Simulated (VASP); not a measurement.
# YPd3 (Fm-3m) in VASP: relaxation of cell and atoms with r2SCAN

Aim: the relaxation of cell and atoms of YPd3 with r2SCAN.

Everything below comes from runs of VASP 6.6.1. Logs are shortened: lines on timing, memory, paths and dates and some standing lists are left out, and cuts for length are marked.

## 1. The cell of the first run

The structure is cubic, space group Fm-3m (No. 225). The conventional cell has a = 6.560 Å, b = 6.560 Å, c = 6.560 Å, α = 90.00°, β = 90.00°, γ = 90.00°. Within 3.7 Å of Y (site symmetry m-3m) lie 14 Pd at 2.84 to 3.28 Å. Pd (site symmetry m-3m) has 8 Pd at 2.84 Å and 6 Y at 3.28 Å within 3.7 Å. Within 3.7 Å of Pd (site symmetry -43m) lie 4 Y at 2.84 Å and 10 Pd at 2.84 to 3.28 Å.

## 2. Relaxation of cell and atoms, r2SCAN

The input, POSCAR:

```
YPd3
1.0
    0.0000000000      3.2798531865      3.2798531865
    3.2798531865      0.0000000000      3.2798531865
    3.2798531865      3.2798531865      0.0000000000
Y Pd
1 3
Direct
    0.0000000000      0.0000000000      0.0000000000
    0.5000000000      0.5000000000      0.5000000000
    0.2500000000      0.2500000000      0.2500000000
    0.7500000000      0.7500000000      0.7500000000
```

The input, INCAR.step1:

```
SYSTEM = YPd3
PREC = Accurate ; ENCUT = 550
ISMEAR = 1 ; SIGMA = 0.05
LREAL = .False. ; LASPH = .True.
NELM = 120 ; GGA = PE
ALGO = Normal ; EDIFF = 1E-5
LWAVE = .True. ; LCHARG = .False.
GGA_COMPAT = .False. ; IBRION = 2
ISIF = 3 ; EDIFFG = -0.005
NELMIN = 4 ; NSW = 100
```

The input, INCAR.step2:

```
SYSTEM = YPd3
PREC = Accurate ; ENCUT = 550
EDIFF = 1E-7 ; ISMEAR = 1
SIGMA = 0.05 ; LREAL = .False.
LASPH = .True. ; NELM = 120
ALGO = Normal ; ISIF = 3
LWAVE = .False. ; LCHARG = .False.
METAGGA = R2SCAN ; LMIXTAU = .True.
IBRION = 2 ; NSW = 80
EDIFFG = -0.03 ; ISTART = 1
GGA_COMPAT = .False. ; NELMIN = 4
```

The input, KPOINTS:

```
Automatic mesh
0
Gamma
  5 5 5
  0 0 0
```

Potentials or basis: VASP PAW PBE potentials, release 64 (Y_sv, Pd).

On the command line:

```console
$ cat potpaw_PBE.64/Y_sv/POTCAR potpaw_PBE.64/Pd/POTCAR > POTCAR
$ cp INCAR.step1 INCAR
$ mpirun -np 1 vasp_std > vasp.out
$ cp INCAR.step2 INCAR
$ mpirun -np 1 vasp_std > vasp.out
```

OUTCAR:

```text
SYSTEM = YPd3
   PREC = Accurate
   ENCUT = 550
   EDIFF = 1E-7
   ISMEAR = 1
   LREAL = .False.
   LASPH = .True.
   NELM = 120
   ISIF = 3
   METAGGA = R2SCAN
   IBRION = 2
   NSW = 80
   EDIFFG = -0.03
   ISTART = 1
   NELMIN = 4

 ion  position               nearest neighbor table
   1  0.000  0.000  0.000-   4 2.84   4 2.84   4 2.84   3 2.84   3 2.84   3 2.84   4 2.84   3 2.84
                             2 3.28   2 3.28   2 3.28   2 3.28   2 3.28   2 3.28
   2  0.500  0.500  0.500-   3 2.84   3 2.84   3 2.84   4 2.84   4 2.84   4 2.84   4 2.84   3 2.84
                             1 3.28   1 3.28   1 3.28   1 3.28   1 3.28   1 3.28
   3  0.250  0.250  0.250-   1 2.84   1 2.84   1 2.84   2 2.84   2 2.84   2 2.84   2 2.84   1 2.84
                             4 3.28   4 3.28   4 3.28   4 3.28   4 3.28   4 3.28
   4  0.750  0.750  0.750-   2 2.84   2 2.84   2 2.84   1 2.84   1 2.84   1 2.84   2 2.84   1 2.84
                             3 3.28   3 3.28   3 3.28   3 3.28   3 3.28   3 3.28

  LATTYP: Found a face centered cubic cell.
 ALAT       =     6.5597063730

  Lattice vectors:

 A1 = (   0.0000000000,   3.2798531865,   3.2798531865)
 A2 = (   3.2798531865,   0.0000000000,   3.2798531865)
 A3 = (   3.2798531865,   3.2798531865,   0.0000000000)

Analysis of symmetry for initial positions (statically):
=====================================================================
 Subroutine PRICEL returns:
 Original cell was already a primitive cell.

 Routine SETGRP: Setting up the symmetry group for a
 face centered cubic supercell.

 Subroutine GETGRP returns: Found 48 space group operations
 (whereof 48 operations were pure point group operations)
 out of a pool of 48 trial point group operations.

The static configuration has the point symmetry O_h .

Analysis of symmetry for dynamics (positions and initial velocities):
=====================================================================
 Subroutine PRICEL returns:
 Original cell was already a primitive cell.

 Routine SETGRP: Setting up the symmetry group for a
 face centered cubic supercell.

 Subroutine GETGRP returns: Found 48 space group operations
 (whereof 48 operations were pure point group operations)
 out of a pool of 48 trial point group operations.

The dynamic configuration has the point symmetry O_h .

 Subroutine INISYM returns: Found 48 space group operations
 (whereof 48 operations are pure point group operations),
 and found     1 'primitive' translations

----------------------------------------------------------------------------------------

                                     Primitive cell

  volume of cell :      70.5656

  direct lattice vectors                    reciprocal lattice vectors
     0.000000000  3.279853187  3.279853187    -0.152445848  0.152445848  0.152445848
     3.279853187  0.000000000  3.279853187     0.152445848 -0.152445848  0.152445848
     3.279853187  3.279853187  0.000000000     0.152445848  0.152445848 -0.152445848

  length of vectors
     4.638412859  4.638412859  4.638412859     0.264043954  0.264043954  0.264043954

  position of ions in fractional coordinates (direct lattice)
     0.000000000  0.000000000  0.000000000
     0.500000000  0.500000000  0.500000000
     0.250000000  0.250000000  0.250000000
     0.750000000  0.750000000  0.750000000

  ion indices of the primitive-cell ions
   primitive index   ion index
                 1           1
                 2           2
                 3           3
                 4           4

----------------------------------------------------------------------------------------

 KPOINTS: Automatic mesh

Automatic generation of k-mesh.
 Grid dimensions read from file:
 generate k-points for:    5    5    5

 Generating k-lattice:

  Cartesian coordinates                     Fractional coordinates (reciprocal lattice)
    -0.030489170  0.030489170  0.030489170     0.200000000  0.000000000  0.000000000
     0.030489170 -0.030489170  0.030489170     0.000000000  0.200000000  0.000000000
     0.030489170  0.030489170 -0.030489170     0.000000000  0.000000000  0.200000000

  Length of vectors
     0.052808791  0.052808791  0.052808791

  Shift w.r.t. Gamma in fractional coordinates (k-lattice)
     0.000000000  0.000000000  0.000000000

 Subroutine IBZKPT returns following result:
 ===========================================

 Found     10 irreducible k-points:

 Following reciprocal coordinates:
            Coordinates               Weight
  0.000000  0.000000  0.000000      1.000000
  0.200000  0.000000  0.000000      8.000000
  0.400000  0.000000  0.000000      8.000000
  0.200000  0.200000  0.000000      6.000000
  0.400000  0.200000  0.000000     24.000000
 -0.400000  0.200000  0.000000     24.000000
 -0.200000  0.200000  0.000000     12.000000
  0.400000  0.400000  0.000000      6.000000
 -0.400000  0.400000  0.000000     12.000000
 -0.400000  0.400000  0.200000     24.000000
   k-points           NKPTS =     10   k-points in BZ     NKDIM =     10   number of bands    NBANDS=     24
   number of dos      NEDOS =    301   number of ions     NIONS =      4
   total plane-waves  NPLWV =  46656
   dimension x,y,z NGX =    36 NGY =   36 NGZ =   36
   dimension x,y,z NGXF=    72 NGYF=   72 NGZF=   72
   ions per type =               1   3
   NGX,Y,Z   is equivalent  to a cutoff of  12.90, 12.90, 12.90 a.u.
   NGXF,Y,Z  is equivalent  to a cutoff of  25.81, 25.81, 25.81 a.u.
 SYSTEM =  YPd3
   PREC   = accura    normal or accurate (medium, high low for compatibility)
   ISTART =      1    job   : 0-new  1-cont  2-samecut
   ICHARG =      0    charge: 1-file 2-atom 10-const
   ISPIN  =      1    spin polarized calculation?
   LNONCOLLINEAR =      F non collinear calculations
   LSORBIT =      F    spin-orbit coupling
   LASPH  =      T    aspherical Exc in radial PAW
   ENCUT  =  550.0 eV  40.42 Ry    6.36 a.u.   8.87  8.87  8.87*2*pi/ulx,y,z
   NELM   =    120;   NELMIN=  4; NELMDL=  0     # of ELM steps
   EDIFF  = 0.1E-06   stopping-criterion for ELM
   LREAL  =      F    real-space projection
   EDIFFG = -.3E-01   stopping-criterion for IOM
   NSW    =     80    number of steps for IOM
   IBRION =      2    ionic relax: 0-MD 1-quasi-New 2-CG
   NFREE  =      1    steps in history (QN), initial steepest desc. (CG)
   ISIF   =      3    stress and relaxation
   ISYM   =      2    0-nonsym 1-usesym 2-fastsym
   POTIM  = 0.5000    time-step for ionic-motion
   TEBEG  =    0.0;   TEEND  =   0.0 temperature during run
   PSTRESS=    0.0 pullay stress
   NELECT =      41.0000    total number of electrons
   NUPDOWN=      -1.0000    fix difference up-down
   EMIN   =  10.00;   EMAX   =-10.00  energy-range for DOS
   EFERMI =   0.00;   METHOD = LEGACY
   ISMEAR =     1;   SIGMA  =   0.05  broadening in eV -4-tet -1-fermi 0-gaus
   EFERMI_NEDOS =   21; number of points for ismear=-14 and -15
   IALGO  =     38    algorithm
   IMIX   =      4    mixing-type and parameters
     AMIX     =   0.40;   BMIX     =  1.00
     AMIX_MAG =   1.60;   BMIX_MAG =  1.00
  volume/ion in A,a.u.               =      17.64       119.05
  Fermi-wavevector in a.u.,A,eV,Ry     =   1.366066  2.581491 25.390330  1.866137
  Thomas-Fermi vector in A             =   2.492239
   LORBIT       =      0    0 simple, 1 ext, 2 COOP (PROOUT), +10 PAW based schemes
   METAGGA = R2SCAN    functional components
   LHFCALC =     F    Hartree Fock is set to
   AEXX    =    0.0000 exact exchange contribution
   IVDW    =     0    specifies the selected vdW correction
   LEPSILON=     F    determine dielectric tensor
   LRPA    =     F    only Hartree local field effects (RPA)
 conjugate gradient relaxation of ions
 non-spin polarized calculation
 Methfessel and Paxton  Order N= 1 SIGMA  =   0.05
  energy-cutoff  :      550.00
  volume of cell :       70.57
 maximum number of plane-waves:      2085
   NGX = 17   NGY = 17   NGZ = 17

--------------------------------------- Ionic step        1  -------------------------------------------

 number of electron      41.0000006 magnetization

 Free energy of the ion-electron system (eV)
  ---------------------------------------------------
  ext. energy  EPLUGINS =         0.00000000
  ---------------------------------------------------
  free energy    TOTEN  =       -91.93975635 eV

  energy without entropy =      -91.93941732  energy(sigma->0) =      -91.93964334

------------------------ aborting loop because EDIFF is reached ----------------------------------------

  FORCE on cell =-STRESS in cart. coord.  units (eV):
  Direction    XX          YY          ZZ          XY          YZ          ZX
  --------------------------------------------------------------------------------------
  -------------------------------------------------------------------------------------
  Total        0.2032605      0.2032605      0.2032605     -0.0000000      0.0000000      0.0000000
  in kB        4.6149853      4.6149853      4.6149853     -0.0000000      0.0000000      0.0000000
  external PRESSURE =       4.6149853 kB  Pullay stress =       0.0000000 kB
[... 61 lines left out ...]
  energy  without entropy=      -91.9393104404  energy(sigma->0) =      -91.93954325

--------------------------------------- Ionic step        3  -------------------------------------------

 number of electron      41.0000007 magnetization

 Free energy of the ion-electron system (eV)
  ---------------------------------------------------
  ext. energy  EPLUGINS =         0.00000000
  ---------------------------------------------------
  free energy    TOTEN  =       -91.94009409 eV

  energy without entropy =      -91.93975214  energy(sigma->0) =      -91.93998010

 E-fermi :   7.6602     XC(G=0): -12.9486

 val. band max:        7.6497991811   @ k =  -0.4000   0.4000   0.0000
 cond. band min:       7.7086107114   @ k =   0.4000   0.2000   0.0000
 fundamental gap:      0.0588115303
 Fermi energy:         7.6602379099

 k-point     1 :       0.0000    0.0000    0.0000
  band No.  band energies     occupation
      1     -36.1323      2.00000
      2     -15.5342      2.00000
      3     -15.5342      2.00000
      4     -15.5342      2.00000
      5       1.0528      2.00000
      6       2.8133      2.00000
[... 290 lines left out ...]
  FREE ENERGIE OF THE ION-ELECTRON SYSTEM (eV)
  ---------------------------------------------------
  free  energy   TOTEN  =       -91.9400940893 eV

  energy  without entropy=      -91.9397521350  energy(sigma->0) =      -91.93998010

 reached required accuracy - stopping structural energy minimisation
```

Run time: 4.9 min. Hardware: 1 thread of Intel Xeon (Emerald Rapids), shared host; peak memory 0.24 GiB.

What came out:

```yaml
Free_energy: -91.9401 eV
Relaxed_volume: 17.70 Å³/atom
Relaxed_cell: a = 4.644 Å, b = 4.644 Å, c = 4.644 Å, α = 60.00°, β = 60.00°, γ = 60.00°
Space_group_after_relaxing_to_0.1_Å: Fm-3m (No. 225)
Energy_gained_by_relaxing: 0.1 meV/atom
Ionic_steps: 3
Pressure_after_relaxing: 0.0 GPa
Band_gap_on_the_k_mesh: zero (an odd number of electrons rules out a gap without spin polarisation)
```

The path:
```csv
step,energy change (eV),largest force (eV/Å),pressure (GPa),volume (Å³)
1,0.0000,0.0000,0.46,70.57
2,0.0001,0.0000,-0.49,71.09
3,-0.0003,0.0000,0.01,70.81
```

Final structure:
```
Y Pd
1.0
     0.00000    3.28356    3.28356
     3.28356    0.00000    3.28356
     3.28356    3.28356    0.00000
Y Pd
1 3
Direct
  0.00000 0.00000 0.00000
  0.50000 0.50000 0.50000
  0.25000 0.25000 0.25000
  0.75000 0.75000 0.75000
```

Caveat: the PAW data sets were made with another functional, which shifts forces and pressure a little.

The gap in the log of VASP goes by the Fermi energy; the results here count the filled bands.